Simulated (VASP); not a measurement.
# YbSn (P4mm) in VASP: single point with PBEsol

Aim: the single point of YbSn with PBEsol.

Everything below comes from runs of VASP 6.6.1. Logs are shortened: lines on timing, memory, paths and dates and some standing lists are left out, and cuts for length are marked.

### 1 The cell of the first run

Symmetry: P4mm, No. 99, tetragonal system. Conventional cell: a = 3.399 Å, b = 3.399 Å, c = 4.399 Å, α = 90.00°, β = 90.00°, γ = 90.00°. Yb (site symmetry 4mm) has 8 Sn at 3.15 to 3.37 Å and 4 Yb at 3.40 Å within 4.1 Å. Within 4.1 Å of Sn (site symmetry 4mm) lie 8 Yb at 3.15 to 3.37 Å and 4 Sn at 3.40 Å.

### 2 Single point, PBEsol (atoms displaced along a vibrational mode)

Contents of INCAR:

```
PREC = Accurate
ENCUT = 600
EDIFF = 1E-6
ISMEAR = 0
SIGMA = 0.15
LREAL = F
LASPH = T
NELM = 200
ALGO = Normal
ISIF = 2
LWAVE = F
LCHARG = T
GGA = PS
LELF = T
LVHAR = T
NBANDS = 26
GGA_COMPAT = F
LMAXMIX = 6
```

Contents of KPOINTS:

```
Automatic mesh
0
Gamma
  14 14 10
```

Contents of POSCAR:

```
YbSn
1.0
    3.3987954699      0.0000000000      0.0000000000
    0.0000000000      3.3987954699      0.0000000000
    0.0000000000      0.0000000000      4.3989803339
Yb Sn
1 1
Direct
    0.0000000000      0.0000000000      0.0149704953
    0.5000000000      0.5000000000      0.4781767608
```

Potentials or basis: VASP PAW PBE potentials, release 64 (Yb, Sn_d).

On the command line:

```
cat potpaw_PBE.64/Yb/POTCAR potpaw_PBE.64/Sn_d/POTCAR > POTCAR
mpirun -np 1 vasp_std > vasp.out
```

OUTCAR:

```text
PREC = Accurate
   ENCUT = 600
   EDIFF = 1E-6
   ISMEAR = 0
   LREAL = F
   LASPH = T
   NELM = 200
   ISIF = 2
   GGA = PS

 ion  position               nearest neighbor table
   1  0.000  0.000  0.015-   2 3.15   2 3.15   2 3.15   2 3.15   2 3.37   2 3.37   2 3.37   2 3.37

   2  0.500  0.500  0.478-   1 3.15   1 3.15   1 3.15   1 3.15   1 3.37   1 3.37   1 3.37   1 3.37

  LATTYP: Found a simple tetragonal cell.
 ALAT       =     3.3987954699
 C/A-ratio  =     1.2942762731

  Lattice vectors:

 A1 = (   3.3987954699,   0.0000000000,   0.0000000000)
 A2 = (   0.0000000000,   3.3987954699,   0.0000000000)
 A3 = (   0.0000000000,   0.0000000000,   4.3989803339)

Analysis of symmetry for initial positions (statically):
=====================================================================
 Subroutine PRICEL returns:
 Original cell was already a primitive cell.

 Routine SETGRP: Setting up the symmetry group for a
 simple tetragonal supercell.

 Subroutine GETGRP returns: Found  8 space group operations
 (whereof  8 operations were pure point group operations)
 out of a pool of 16 trial point group operations.

The static configuration has the point symmetry C_4v.

Analysis of symmetry for dynamics (positions and initial velocities):
=====================================================================
 Subroutine PRICEL returns:
 Original cell was already a primitive cell.

 Routine SETGRP: Setting up the symmetry group for a
 simple tetragonal supercell.

 Subroutine GETGRP returns: Found  8 space group operations
 (whereof  8 operations were pure point group operations)
 out of a pool of 16 trial point group operations.

The dynamic configuration has the point symmetry C_4v.

 Subroutine INISYM returns: Found  8 space group operations
 (whereof  8 operations are pure point group operations),
 and found     1 'primitive' translations

----------------------------------------------------------------------------------------

                                     Primitive cell

  volume of cell :      50.8162

  direct lattice vectors                    reciprocal lattice vectors
     3.398795470  0.000000000  0.000000000     0.294221882  0.000000000  0.000000000
     0.000000000  3.398795470  0.000000000     0.000000000  0.294221882  0.000000000
     0.000000000  0.000000000  4.398980334     0.000000000  0.000000000  0.227325408

  length of vectors
     3.398795470  3.398795470  4.398980334     0.294221882  0.294221882  0.227325408

  position of ions in fractional coordinates (direct lattice)
     0.000000000  0.000000000  0.014970495
     0.500000000  0.500000000  0.478176761

  ion indices of the primitive-cell ions
   primitive index   ion index
                 1           1
                 2           2

----------------------------------------------------------------------------------------

 KPOINTS: Automatic mesh

Automatic generation of k-mesh.
 Grid dimensions read from file:
 generate k-points for:   14   14   10

 Generating k-lattice:

  Cartesian coordinates                     Fractional coordinates (reciprocal lattice)
     0.021015849  0.000000000  0.000000000     0.071428571  0.000000000  0.000000000
     0.000000000  0.021015849  0.000000000     0.000000000  0.071428571  0.000000000
     0.000000000  0.000000000  0.022732541     0.000000000  0.000000000  0.100000000

  Length of vectors
     0.021015849  0.021015849  0.022732541

  Shift w.r.t. Gamma in fractional coordinates (k-lattice)
     0.000000000  0.000000000  0.000000000

 Subroutine IBZKPT returns following result:
 ===========================================

 Found    216 irreducible k-points:

 Following reciprocal coordinates:
            Coordinates               Weight
  0.000000  0.000000  0.000000      1.000000
  0.071429  0.000000  0.000000      4.000000
  0.142857  0.000000  0.000000      4.000000
  0.214286  0.000000  0.000000      4.000000
  0.285714  0.000000  0.000000      4.000000
  0.357143  0.000000  0.000000      4.000000
[... 16 lines left out ...]
  0.285714  0.214286  0.000000      8.000000
  0.357143  0.214286  0.000000      8.000000
 [... further k-points ...]
   k-points           NKPTS =    216   k-points in BZ     NKDIM =    216   number of bands    NBANDS=     26
   number of dos      NEDOS =    301   number of ions     NIONS =      2
   total plane-waves  NPLWV =  28224
   dimension x,y,z NGX =    28 NGY =   28 NGZ =   36
   dimension x,y,z NGXF=    56 NGYF=   56 NGZF=   72
   ions per type =               1   1
   NGX,Y,Z   is equivalent  to a cutoff of  13.70, 13.70, 13.61 a.u.
   NGXF,Y,Z  is equivalent  to a cutoff of  27.39, 27.39, 27.21 a.u.
 SYSTEM =  unknown system
   PREC   = accura    normal or accurate (medium, high low for compatibility)
   ISTART =      0    job   : 0-new  1-cont  2-samecut
   ICHARG =      2    charge: 1-file 2-atom 10-const
   ISPIN  =      1    spin polarized calculation?
   LNONCOLLINEAR =      F non collinear calculations
   LSORBIT =      F    spin-orbit coupling
   LASPH  =      T    aspherical Exc in radial PAW
   ENCUT  =  600.0 eV  44.10 Ry    6.64 a.u.   6.79  6.79  8.79*2*pi/ulx,y,z
   NELM   =    200;   NELMIN=  2; NELMDL= -5     # of ELM steps
   EDIFF  = 0.1E-05   stopping-criterion for ELM
   LREAL  =      F    real-space projection
   EDIFFG = 0.1E-04   stopping-criterion for IOM
   NSW    =      0    number of steps for IOM
   IBRION =     -1    ionic relax: 0-MD 1-quasi-New 2-CG
   NFREE  =      0    steps in history (QN), initial steepest desc. (CG)
   ISIF   =      2    stress and relaxation
   ISYM   =      2    0-nonsym 1-usesym 2-fastsym
   POTIM  = 0.5000    time-step for ionic-motion
   TEBEG  =    0.0;   TEEND  =   0.0 temperature during run
   PSTRESS=    0.0 pullay stress
   NELECT =      38.0000    total number of electrons
   NUPDOWN=      -1.0000    fix difference up-down
   EMIN   =  10.00;   EMAX   =-10.00  energy-range for DOS
   EFERMI =   0.00;   METHOD = LEGACY
   ISMEAR =     0;   SIGMA  =   0.15  broadening in eV -4-tet -1-fermi 0-gaus
   EFERMI_NEDOS =   21; number of points for ismear=-14 and -15
   IALGO  =     38    algorithm
   IMIX   =      4    mixing-type and parameters
     AMIX     =   0.40;   BMIX     =  1.00
     AMIX_MAG =   1.60;   BMIX_MAG =  1.00
  volume/ion in A,a.u.               =      25.41       171.46
  Fermi-wavevector in a.u.,A,eV,Ry     =   1.485942  2.808024 30.042005  2.208025
  Thomas-Fermi vector in A             =   2.599291
   LORBIT       =      0    0 simple, 1 ext, 2 COOP (PROOUT), +10 PAW based schemes
   GGA     = PS    functional components
   LHFCALC =     F    Hartree Fock is set to
   AEXX    =    0.0000 exact exchange contribution
   IVDW    =     0    specifies the selected vdW correction
   LEPSILON=     F    determine dielectric tensor
   LRPA    =     F    only Hartree local field effects (RPA)
 non-spin polarized calculation
 Gauss-broadening in eV      SIGMA  =   0.15
  energy-cutoff  :      600.00
  volume of cell :       50.82
 maximum number of plane-waves:      1728
 NGX is ok and might be reduce to    28
   NGX = 13   NGY = 13   NGZ = 17

 number of electron      37.9999993 magnetization

 Free energy of the ion-electron system (eV)
  ---------------------------------------------------
  ext. energy  EPLUGINS =         0.00000000
  ---------------------------------------------------
  free energy    TOTEN  =        -9.51826290 eV

  energy without entropy =       -9.50303742  energy(sigma->0) =       -9.51065016

 E-fermi :   5.7210     XC(G=0): -11.0074

 val. band max:        5.7203268004   @ k =   0.3571   0.2857   0.1000
 cond. band min:       5.7282503004   @ k =   0.2143   0.2143   0.2000
 fundamental gap:      0.0079235000
 Fermi energy:         5.7210170325

 k-point     1 :       0.0000    0.0000    0.0000
  band No.  band energies     occupation
      1     -45.9155      2.00000
      2     -18.2660      2.00000
      3     -18.0885      2.00000
      4     -18.0885      2.00000
      5     -15.4410      2.00000
      6     -15.3077      2.00000
[... 18 lines left out ...]
     25      11.0341      0.00000
     26      12.2386      0.00000

 k-point     2 :       0.0714    0.0000    0.0000
  band No.  band energies     occupation
      1     -45.9146      2.00000
      2     -18.2643      2.00000
      3     -18.1115      2.00000
      4     -18.0867      2.00000
      5     -15.4358      2.00000
      6     -15.3094      2.00000
[... 18 lines left out ...]
     25      11.6297      0.00000
     26      12.2378      0.00000

 k-point     3 :       0.1429    0.0000    0.0000
  band No.  band energies     occupation
      1     -45.9121      2.00000
      2     -18.2594      2.00000
      3     -18.1753      2.00000
      4     -18.0819      2.00000
      5     -15.4220      2.00000
      6     -15.3141      2.00000
[... 18 lines left out ...]
     25      12.2881      0.00000
     26      12.3300      0.00000

 k-point     4 :       0.2143    0.0000    0.0000
  band No.  band energies     occupation
      1     -45.9084      2.00000
      2     -18.2661      2.00000
      3     -18.2523      2.00000
      4     -18.0749      2.00000
      5     -15.4043      2.00000
      6     -15.3208      2.00000
[... 18 lines left out ...]
     25      12.4732      0.00000
     26      12.7924      0.00000
[... 496 lines left out ...]
      1     -45.9013      2.00000
      2     -18.2566      2.00000
      3     -18.2372      2.00000
      4     -18.2337      2.00000
      5     -15.3578      2.00000
      6     -15.3389      2.00000
[... 18 lines left out ...]
     25      12.5819      0.00000
     26      14.2274      0.00000

 k-point    23 :       0.2857    0.2143    0.0000
  band No.  band energies     occupation
      1     -45.8972      2.00000
      2     -18.3431      2.00000
      3     -18.2355      2.00000
      4     -18.2231      2.00000
      5     -15.3490      2.00000
      6     -15.3362      2.00000
[... 18 lines left out ...]
     25      12.8844      0.00000
     26      13.6695      0.00000

 k-point    24 :       0.3571    0.2143    0.0000
  band No.  band energies     occupation
      1     -45.8936      2.00000
      2     -18.4269      2.00000
      3     -18.2264      2.00000
      4     -18.2133      2.00000
      5     -15.3579      2.00000
      6     -15.3214      2.00000
[... 18 lines left out ...]
     25      12.7898      0.00000
     26      13.0224      0.00000

 [... further k-points ...]
[... 5 lines left out ...]
  --------------------------------------------------------------------------------------
  -------------------------------------------------------------------------------------
  Total        0.3793345      0.3793345      0.0805013      0.0000000      0.0000000      0.0000000
  in kB       11.9599919     11.9599919      2.5381170      0.0000000      0.0000000      0.0000000
  external PRESSURE =       8.8193670 kB  Pullay stress =       0.0000000 kB

 VOLUME and BASIS-vectors are now :
 -----------------------------------------------------------------------------
  energy-cutoff  :      600.00
  volume of cell :       50.82
      direct lattice vectors                 reciprocal lattice vectors
     3.398795470  0.000000000  0.000000000     0.294221882  0.000000000  0.000000000
     0.000000000  3.398795470  0.000000000     0.000000000  0.294221882  0.000000000
     0.000000000  0.000000000  4.398980334     0.000000000  0.000000000  0.227325408

 POSITION                                       TOTAL-FORCE (eV/Angst)
 -----------------------------------------------------------------------------------
      0.00000      0.00000      0.06585        -0.000000      0.000000     -0.725635
      1.69940      1.69940      2.10349         0.000000     -0.000000      0.725635
 -----------------------------------------------------------------------------------
    total drift:                               -0.000000      0.000000     -0.000054

  FREE ENERGIE OF THE ION-ELECTRON SYSTEM (eV)
  ---------------------------------------------------
  free  energy   TOTEN  =        -9.5182629020 eV

  energy  without entropy=       -9.5030374243  energy(sigma->0) =       -9.51065016
```

Run time: 11 min. Hardware: 1 thread of Intel Xeon 6975P-C (Granite Rapids), shared host; peak memory 0.5 GiB.

What came out:

```yaml
Free_energy: -9.5183 eV
Pressure: 0.9 GPa
Largest_force: 0.726 eV/Å
Band_gap_on_the_k_mesh: zero (bands 19 and 20 overlap by 1.24 eV)
```

Forces on the atoms (eV/Å):
```
Yb   0.000  0.000 -0.726
Sn   0.000  0.000  0.726
```

Caveat: the cell differs from its parent crystal (atoms displaced along a vibrational mode); the PAW data sets were made with another functional, which shifts forces and pressure a little; spin-orbit coupling is left out, which moves the levels of the heavy elements. Spin polarisation is off, so any magnetic state and its effect on volume and gap are missing.
